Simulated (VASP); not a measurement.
PbTe (rock salt): the mBJ gap over mesh and path against the volume, with the cell scaled uniformly; LDA's own equilibrium is at 32.510 Å³/atom. VASP (PAW), 400 eV cut-off, 8×8×8 Γ-centred mesh, Gaussian smearing of 0.050 eV, potentials Te Pb_d. mBJ is a potential without an energy functional, so only the levels count. Spin–orbit coupling is left out; it would narrow the gap of PbTe strongly.  Fit the value as a straight line in ln V.

| V (Å³/atom) | mBJ gap over mesh and path (eV) |
|---|---|
| 29.584 | 0.730 |
| 30.56 | 0.838 |
| 31.535 | 0.936 |
| 32.51 | 1.022 |
| 33.486 | 1.099 |
| 34.461 | 1.167 |

Fit the rows as the text says and predict the value at 28.609.

The slope against ln V is 2.86 eV, the volume deformation potential of this gap. The line misses the rows by up to 0.012 and gives 0.646 at 28.609. The run gave 0.609, -0.037 from the line.

Left out are failed runs and those whose mesh is unfit for this quantity.

The compound is PbTe in the rock salt structure.
